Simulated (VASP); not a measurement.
**SrTiO3: accuracy against cost in the speed settings and smearing**

How sensitive are energy, pressure and forces of SrTiO3 to the speed settings and smearing? The series runs use LDA. The speed settings tried: KPAR = 1, NCORE = 1; KPAR = 1, NCORE = 2; KPAR = 1, NCORE = 8; KPAR = 2, NCORE = 1; KPAR = 2, NCORE = 4; KPAR = 8, NCORE = 1; LREAL = Auto; NSIM = 1; NSIM = 8; ALGO = Fast; ISYM = 0; PREC = Normal; LPLANE = .FALSE.. The smearing tried: ISMEAR = 0, SIGMA = 0.01; ISMEAR = 0, SIGMA = 0.05; ISMEAR = 0, SIGMA = 0.1; ISMEAR = 0, SIGMA = 0.2; ISMEAR = 0, SIGMA = 0.5; ISMEAR = 2, SIGMA = 0.01; ISMEAR = 2, SIGMA = 0.05; ISMEAR = 2, SIGMA = 0.1; ISMEAR = 2, SIGMA = 0.2; ISMEAR = 2, SIGMA = 0.5; ISMEAR = -5. The start is a cell from a database of measured crystal structures.

Program: VASP 6.6.1. Level of theory: LDA; plane waves and PAW (Sr_sv, Ti_sv, O). Results are calculated unless marked as measured.

### Step 1. The structure

The structure is tetragonal, space group I4/mcm (No. 140). The conventional cell has a = 5.511 Å, b = 5.511 Å, c = 7.796 Å, α = 90.00°, β = 90.00°, γ = 90.00°. Nearest to Sr lie 12 O at 2.73 to 2.78 Å. Nearest to Ti lie 6 O at 1.95 Å. Nearest to O lie 2 Ti at 1.95 Å and 4 Sr at 2.76 Å. Nearest to O lie 2 Ti at 1.95 Å and 4 Sr at 2.73 to 2.78 Å. Farther neighbours and most contacts between anions are not listed.

As a file:

```xyz
10
Lattice="-2.7555 2.7555 3.8980 2.7555 -2.7555 3.8980 2.7555 2.7555 -3.8980" Properties=species:S:1:pos:R:3 pbc="T T T"
Sr    0.0000    2.7555    1.9490
Sr    2.7555    0.0000    1.9490
Ti    0.0000    0.0000    0.0000
Ti    0.0000    0.0000    3.8980
O     0.0000    0.0000    1.9490
O     0.0000    0.0000    5.8470
O     1.3507    4.1062    0.0000
O     1.4048    1.3507    0.0000
O     1.4048   -1.3507    3.8980
O     1.3507    1.4048    3.8980
```

### Step 2. Speed settings: KPAR = 1, NCORE = 1

KPAR splits the ranks over k-points and NCORE shares a band among ranks; these and NSIM or LPLANE change the time, not the physics, while LREAL, PREC, ALGO and ISYM can move both. LDA, the lowest rung, knows the local density alone.

The input, INCAR:

```
SYSTEM = SrTiO3
PREC = Accurate
ENCUT = 520
EDIFF = 1E-06
NELM = 100
ISMEAR = -1
SIGMA = 0.05
LREAL = .FALSE.
ALGO = Normal
GGA = CA
NBANDS = 50
LASPH = .TRUE.
LORBIT = 11
LWAVE = .FALSE.
LCHARG = .FALSE.
KPAR = 1
NCORE = 1
ISIF = 2
```

The input, POSCAR:

```
SrTiO3
1.0
   -2.7555000000      2.7555000000      3.8980000000
    2.7555000000     -2.7555000000      3.8980000000
    2.7555000000      2.7555000000     -3.8980000000
Sr Ti O
2 2 6
Direct
    0.7500000000      0.2500000000      0.5000000000
    0.2500000000      0.7500000000      0.5000000000
    0.0000000000      0.0000000000      0.0000000000
    0.5000000000      0.5000000000      0.0000000000
    0.2500000000      0.2500000000      0.0000000000
    0.7500000000      0.7500000000      0.0000000000
    0.7451000000      0.2451000000      0.9902000000
    0.2451000000      0.2549000000      0.5000000000
    0.2549000000      0.7549000000      0.0098000000
    0.7549000000      0.7451000000      0.5000000000
```

The input, KPOINTS:

```
Automatic mesh
0
Gamma
5 5 5
0 0 0
```

The projector-augmented-wave data sets are Sr_sv, Ti_sv and O (PBE family, release 64).

On the command line:

```console
mpirun -np 8 vasp_std
```

Log:

```text
[banner, memory and clock lines left out]
running    8 mpi-ranks, on    1 nodes
 distrk:  each k-point on    8 cores,    1 groups
 distr:  one band on    1 cores,    8 groups

 POSCAR found type information on POSCAR SrTiO
 POSCAR found :  3 types and      10 ions
|                                                                             |
|           W    W    AA    RRRRR   N    N  II  N    N   GGGG   !!!           |
|           W    W   A  A   R    R  NN   N  II  NN   N  G    G  !!!           |
|           W    W  A    A  R    R  N N  N  II  N N  N  G       !!!           |
|           W WW W  AAAAAA  RRRRR   N  N N  II  N  N N  G  GGG   !            |
|           WW  WW  A    A  R   R   N   NN  II  N   NN  G    G                |
|           W    W  A    A  R    R  N    N  II  N    N   GGGG   !!!           |
|                                                                             |
|     For optimal performance we recommend to set                             |
|       NCORE = 2 up to number-of-cores-per-socket                            |
|     NCORE specifies how many cores store one orbital (NPAR=cpu/NCORE).      |
|     This setting can greatly improve the performance of VASP for DFT.       |
|     The default, NCORE=1 might be grossly inefficient on modern             |
|     multi-core architectures or massively parallel machines. Do your        |
|     Unfortunately you need to use the default for GW and RPA                |
|     calculations (for HF NCORE is supported but not extensively tested      |
|     yet).                                                                   |
|                                                                             |

|                                                                             |
|               ----> ADVICE to this user running VASP <----                  |
|                                                                             |
|     You enforced a specific xc type in the INCAR file but a different       |
|     [... a line on the potential file left out ...]
|     I HOPE YOU KNOW WHAT YOU ARE DOING!                                     |
|                                                                             |

 LDA part: xc-table for (Slater(with rela. corr.)+CA(PZ))
 , standard interpolation
|                                                                             |
|           W    W    AA    RRRRR   N    N  II  N    N   GGGG   !!!           |
|           W    W   A  A   R    R  NN   N  II  NN   N  G    G  !!!           |
|           W    W  A    A  R    R  N N  N  II  N N  N  G       !!!           |
|           W WW W  AAAAAA  RRRRR   N  N N  II  N  N N  G  GGG   !            |
|           WW  WW  A    A  R   R   N   NN  II  N   NN  G    G                |
|           W    W  A    A  R    R  N    N  II  N    N   GGGG   !!!           |
|                                                                             |
|     The number of bands has been changed from the values supplied in        |
|     The orbitals not found in the WAVECAR file will be initialized with     |
|     random numbers, which is usually adequate. For correlated               |
|     calculations, however, you should redo the groundstate calculation.     |
|     I found NBANDS = 50. Now, NBANDS = 56.                                  |
|                                                                             |

 POSCAR, INCAR and KPOINTS ok, starting setup
 FFT: planning ... GRIDC
 FFT: planning ... GRID_SOFT
 FFT: planning ... GRID
 WAVECAR not read
 entering main loop
       N       E                     dE             d eps       ncg     rms          rms(c)
DAV:   1     0.935086865007E+03    0.93509E+03   -0.39057E+04  2016   0.157E+03
DAV:   2     0.232687000145E+02   -0.91182E+03   -0.84486E+03  2144   0.458E+02
DAV:   3    -0.100493033645E+03   -0.12376E+03   -0.12160E+03  2528   0.165E+02
DAV:   4    -0.107774995094E+03   -0.72820E+01   -0.72537E+01  3144   0.375E+01
DAV:   5    -0.108062897828E+03   -0.28790E+00   -0.28771E+00  2760   0.615E+00    0.387E+01
DAV:   6    -0.888212609435E+02    0.19242E+02   -0.85922E+01  3056   0.642E+01    0.228E+01
DAV:   7    -0.888826518473E+02   -0.61391E-01   -0.14489E+01  2672   0.220E+01    0.171E+01
DAV:   8    -0.888165448249E+02    0.66107E-01   -0.29634E+00  2568   0.141E+01    0.441E+00
DAV:   9    -0.886224001980E+02    0.19414E+00   -0.62166E-01  2720   0.695E+00    0.156E+00
DAV:  10    -0.886234291283E+02   -0.10289E-02   -0.26337E-01  2520   0.244E+00    0.131E+00
DAV:  11    -0.886034998087E+02    0.19929E-01   -0.58057E-02  3176   0.193E+00    0.183E-01
DAV:  12    -0.886033949416E+02    0.10487E-03   -0.61969E-03  2592   0.560E-01    0.109E-01
DAV:  13    -0.886034780314E+02   -0.83090E-04   -0.54290E-04  3232   0.171E-01    0.850E-02
DAV:  14    -0.886034652118E+02    0.12820E-04   -0.39968E-04  2912   0.164E-01    0.387E-02
DAV:  15    -0.886034517962E+02    0.13416E-04   -0.37910E-05  2816   0.541E-02    0.212E-02
DAV:  16    -0.886034504762E+02    0.13200E-05   -0.24870E-05  2408   0.252E-02    0.852E-03
DAV:  17    -0.886034498154E+02    0.66083E-06   -0.21230E-06  1824   0.105E-02
   1 F= -.88603450E+02 E0= -.88603450E+02  d E =-.447339E-08
```

The job ended after 15 s (8 MPI ranks of Intel Xeon 6975P-C (Granite Rapids), shared host; peak memory 1.2 GiB).

Lines that name or quote the potential files are left out of all logs, and their timing lines are given in words.

OUTCAR, selected parts (step 2):

```text
ion  position               nearest neighbor table
   1  0.750  0.250  0.500-   8 2.73   9 2.73  10 2.73   7 2.73   5 2.76   6 2.76   6 2.76   5 2.76
                             7 2.78   9 2.78   8 2.78  10 2.78   4 3.38   3 3.38   4 3.38   4 3.38
   2  0.250  0.750  0.500-   7 2.73   8 2.73  10 2.73   9 2.73   5 2.76   6 2.76   5 2.76   6 2.76
                             9 2.78   8 2.78  10 2.78   7 2.78   4 3.38   3 3.38   4 3.38   3 3.38
   3  0.000  0.000  0.000-   7 1.95   8 1.95   9 1.95  10 1.95   5 1.95   6 1.95   1 3.38   2 3.38
                             1 3.38   1 3.38   2 3.38   2 3.38   1 3.38   2 3.38
   4  0.500  0.500  0.000-   7 1.95   9 1.95  10 1.95   8 1.95   5 1.95   6 1.95   1 3.38   2 3.38
                             2 3.38   1 3.38   2 3.38   1 3.38   2 3.38   1 3.38
   5  0.250  0.250  0.000-   3 1.95   4 1.95   1 2.76   2 2.76   2 2.76   1 2.76
   6  0.750  0.750  0.000-   3 1.95   4 1.95   1 2.76   2 2.76   1 2.76   2 2.76
   7  0.745  0.245  0.990-   3 1.95   4 1.95   2 2.73   1 2.73   1 2.78   2 2.78
   8  0.245  0.255  0.500-   4 1.95   3 1.95   1 2.73   2 2.73   1 2.78   2 2.78
   9  0.255  0.755  0.010-   3 1.95   4 1.95   1 2.73   2 2.73   2 2.78   1 2.78
  10  0.755  0.745  0.500-   3 1.95   4 1.95   1 2.73   2 2.73   1 2.78   2 2.78

  LATTYP: Found a body centered tetragonal cell.
 ALAT       =     5.5110000000
 C/A-ratio  =     1.4146252949

 Subroutine GETGRP returns: Found 16 space group operations
 (whereof  8 operations were pure point group operations)

The static configuration has the point symmetry C_4h.
 The point group associated with its full space group is D_4h.

 Found     18 irreducible k-points:

   k-points           NKPTS =     18   k-points in BZ     NKDIM =     18   number of bands    NBANDS=     56

   dimension x,y,z NGX =    42 NGY =   42 NGZ =   42
   dimension x,y,z NGXF=    84 NGYF=   84 NGZF=   84

   ENCUT  =  520.0 eV  38.22 Ry    6.18 a.u.  10.25 10.25 10.25*2*pi/ulx,y,z

   NELECT =      80.0000    total number of electrons

 k-points in reciprocal lattice and weights: Automatic mesh
   0.00000000  0.00000000  0.00000000       0.008
   0.20000000  0.00000000 -0.00000000       0.064
   0.40000000  0.00000000 -0.00000000       0.064
   0.20000000  0.20000000 -0.00000000       0.064
   0.40000000  0.20000000 -0.00000000       0.128
  -0.40000000  0.20000000  0.00000000       0.128
  -0.20000000  0.20000000  0.00000000       0.032
   0.40000000  0.40000000 -0.00000000       0.064
  -0.40000000  0.40000000  0.00000000       0.032
[...]
-0.40000000  0.40000000  0.40000000       0.032
  -0.40000000 -0.40000000  0.40000000       0.016

 average (electrostatic) potential at core
       1 -34.2526       2 -34.2526       3 -76.0467       4 -76.0467       5 -69.3928
       6 -69.3928       7 -69.3924       8 -69.3924       9 -69.3924      10 -69.3924

 E-fermi :   4.7255

 k-point     1 :       0.0000    0.0000    0.0000
  band No.  band energies     occupation
    ...
     36       3.4824      2.00000
     37       3.4824      2.00000
     38       3.8269      2.00000
     39       3.8332      2.00000
     40       3.8332      2.00000
     41       5.5935      0.00000
     42       5.5935      0.00000
     43       5.5942      0.00000
     44       8.1673      0.00000
     45       8.2037      0.00000
    ...

 k-point     2 :       0.2000    0.0000   -0.0000
  band No.  band energies     occupation
    ...
     36       3.1774      2.00000
     37       3.1795      2.00000
     38       3.5456      2.00000
     39       3.5457      2.00000
     40       3.7048      2.00000
     41       5.9777      0.00000
     42       6.0552      0.00000
     43       6.0562      0.00000
     44       8.0618      0.00000
     45       8.0839      0.00000
    ...

 k-point     3 :       0.4000    0.0000   -0.0000
  band No.  band energies     occupation
    ...
     36       2.8593      2.00000
     37       3.0177      2.00000
     38       3.0460      2.00000
     39       3.0477      2.00000
     40       3.3875      2.00000
     41       6.7408      0.00000
     42       6.8183      0.00000
     43       6.8192      0.00000
     44       7.5039      0.00000
     45       7.5421      0.00000
    ...

  Total       -3.8596078     -3.8596078     -3.8692842      0.0000000     -0.0000000      0.0000000
  in kB      -52.2337368    -52.2337368    -52.3646917      0.0000000     -0.0000000      0.0000000
  external PRESSURE =     -52.2773884 kB  Pullay stress =       0.0000000 kB

  energy-cutoff  :      520.00
  volume of cell :      118.39
      direct lattice vectors                 reciprocal lattice vectors
    -2.755500000  2.755500000  3.898000000     0.000000000  0.181455271  0.128270908
     2.755500000 -2.755500000  3.898000000     0.181455271  0.000000000  0.128270908
     2.755500000  2.755500000 -3.898000000     0.181455271  0.181455271  0.000000000

 POSITION                                       TOTAL-FORCE (eV/Angst)
 -----------------------------------------------------------------------------------
     -0.00000      2.75550      1.94900         0.000000     -0.000000     -0.000000
      2.75550     -0.00000      1.94900         0.000000     -0.000000     -0.000000
      0.00000      0.00000      0.00000         0.000000     -0.000000     -0.000000
      0.00000      0.00000      3.89800         0.000000     -0.000000     -0.000000
      0.00000      0.00000      1.94900         0.000000     -0.000000     -0.000000
      0.00000      0.00000      5.84700         0.000000     -0.000000     -0.000000
      1.35075      4.10625      0.00000        -0.009193     -0.009193      0.000000
      1.40475      1.35075      0.00000         0.009193     -0.009193     -0.000000
      1.40475     -1.35075      3.89800         0.009193      0.009193     -0.000000
      1.35075      1.40475      3.89800        -0.009193      0.009193     -0.000000
 -----------------------------------------------------------------------------------
    total drift:                               -0.000000      0.000000      0.000000

  FREE ENERGIE OF THE ION-ELECTRON SYSTEM (eV)
  ---------------------------------------------------
  free  energy   TOTEN  =       -88.6034498154 eV

  energy  without entropy=      -88.6034498109  energy(sigma->0) =      -88.60344981

 total charge
# of ion       s       p       d       tot
------------------------------------------
    1        1.996   5.733   0.211   7.940
    2        1.996   5.733   0.211   7.940
    3        2.236   6.333   1.798  10.368
    4        2.236   6.333   1.798  10.368
    5        1.551   3.467   0.000   5.018
    6        1.551   3.467   0.000   5.018
    7        1.551   3.467   0.000   5.018
    8        1.551   3.467   0.000   5.018
    9        1.551   3.467   0.000   5.018
   10        1.551   3.467   0.000   5.018
--------------------------------------------------
tot         17.772  44.935   4.018  66.725

[... 3 further parts left out ...]
```

The gap is read on the k-mesh alone, so it is an upper bound where the band edges lie off the mesh. The PAW data sets were made with PBE, though LDA sets exist; this is a small mismatch.

Numbers from this step:

- SCF cycles: 17
- electrons: 80
- bands: 56
- irreducible k-points: 18
- symmetry operations: 16
- free energy (TOTEN): -88.6034 eV
- Fermi energy: 4.726 eV
- pressure: -5.228 GPa
- metallic: no
- valence top at k: 0, 0, 0
- conduction bottom at k: 0, 0, 0
- least direct gap at k: 0, 0, 0
- gap on the k-mesh: 1.760 eV
- least direct gap on the k-mesh: 1.760 eV

The series starts at -8.8603 eV an atom and -5.23 GPa, after 17 cycles in 15 s.

### Step 3. Speed settings: KPAR = 1, NCORE = 2

Changes to INCAR since step 2:

```diff
@@ -16,3 +16,3 @@
 KPAR = 1
-NCORE = 1
+NCORE = 2
 ISIF = 2
```

POSCAR is that of step 2.

KPOINTS is that of step 2.

On the command line:

```console
mpirun -np 8 vasp_std
```

Log:

```text
[banner, memory and clock lines left out]
running    8 mpi-ranks, on    1 nodes
[...]
[... a notice as in an earlier step ...]

 LDA part: xc-table for (Slater(with rela. corr.)+CA(PZ))
 , standard interpolation
|                                                                             |
|           W    W    AA    RRRRR   N    N  II  N    N   GGGG   !!!           |
|           W    W   A  A   R    R  NN   N  II  NN   N  G    G  !!!           |
|           W    W  A    A  R    R  N N  N  II  N N  N  G       !!!           |
|           W WW W  AAAAAA  RRRRR   N  N N  II  N  N N  G  GGG   !            |
|           WW  WW  A    A  R   R   N   NN  II  N   NN  G    G                |
|           W    W  A    A  R    R  N    N  II  N    N   GGGG   !!!           |
|                                                                             |
|     The number of bands has been changed from the values supplied in        |
|     The orbitals not found in the WAVECAR file will be initialized with     |
|     random numbers, which is usually adequate. For correlated               |
|     calculations, however, you should redo the groundstate calculation.     |
|     I found NBANDS = 50. Now, NBANDS = 52.                                  |
|                                                                             |

 POSCAR, INCAR and KPOINTS ok, starting setup
[...]
entering main loop
       N       E                     dE             d eps       ncg     rms          rms(c)
DAV:   1     0.959145471375E+03    0.95915E+03   -0.39945E+04  1872   0.168E+03
DAV:   2     0.410006816293E+02   -0.91814E+03   -0.85423E+03  2008   0.488E+02
DAV:   3    -0.100651938210E+03   -0.14165E+03   -0.13902E+03  2424   0.181E+02
DAV:   4    -0.107775354969E+03   -0.71234E+01   -0.71053E+01  2840   0.396E+01
[...]
DAV:  15    -0.886034513693E+02    0.28317E-04   -0.84494E-05  2520   0.814E-02    0.221E-02
DAV:  16    -0.886034503203E+02    0.10490E-05   -0.29849E-05  2352   0.291E-02    0.699E-03
DAV:  17    -0.886034498247E+02    0.49566E-06   -0.17314E-06  1576   0.103E-02
   1 F= -.88603450E+02 E0= -.88603450E+02  d E =-.447830E-08
```

It took 13 s on 8 MPI ranks; peak memory 1.1 GiB; 100 s of CPU time.

From OUTCAR (step 3):

```text
  Total       -3.8598037     -3.8598037     -3.8696709      0.0000000      0.0000000      0.0000000
  in kB      -52.2363882    -52.2363882    -52.3699250      0.0000000      0.0000000      0.0000000
  external PRESSURE =     -52.2809005 kB  Pullay stress =       0.0000000 kB

 POSITION                                       TOTAL-FORCE (eV/Angst)
 -----------------------------------------------------------------------------------
     -0.00000      2.75550      1.94900         0.000000      0.000000     -0.000000
      2.75550     -0.00000      1.94900         0.000000      0.000000     -0.000000
      0.00000      0.00000      0.00000         0.000000      0.000000     -0.000000
      0.00000      0.00000      3.89800         0.000000      0.000000     -0.000000
      0.00000      0.00000      1.94900         0.000000      0.000000     -0.000000
      0.00000      0.00000      5.84700         0.000000      0.000000     -0.000000
      1.35075      4.10625      0.00000        -0.009195     -0.009195      0.000000
      1.40475      1.35075      0.00000         0.009195     -0.009195     -0.000000
      1.40475     -1.35075      3.89800         0.009195      0.009195     -0.000000
      1.35075      1.40475      3.89800        -0.009195      0.009195     -0.000000
 -----------------------------------------------------------------------------------
    total drift:                               -0.000000      0.000000      0.000000

  FREE ENERGIE OF THE ION-ELECTRON SYSTEM (eV)
  ---------------------------------------------------
  free  energy   TOTEN  =       -88.6034498247 eV

  energy  without entropy=      -88.6034498202  energy(sigma->0) =      -88.60344982

[... 1 part as in an earlier step ...]

[... 2 further parts left out ...]
[key lines of the parts left out:]
E-fermi :   4.7243
```

Against the first of the series the energy stays within 0.01 meV an atom and the pressure within 0.01 GPa, after 17 cycles in 13 s.

(Part 1 of 6 ends here.)

[Lines on the potential files, build, host, timing and source positions are cut from VASP's logs without a mark.]

[Logs are printed without paths, hosts, clocks, repeated set-up lines and the standing remarks that a program may print on its own settings, such as how far it seeks lower states.]

[Hosts, paths, dates, database ids (printed as entryN), source tags and the programs' standing remarks are cut or masked in the printed files.]

[A measured line is paired with the nearest computed mode of its activity, which favours agreement.]

[In band tables of VASP the shares of atoms and orbitals are scaled to a sum of 1 inside the atoms' spheres.]
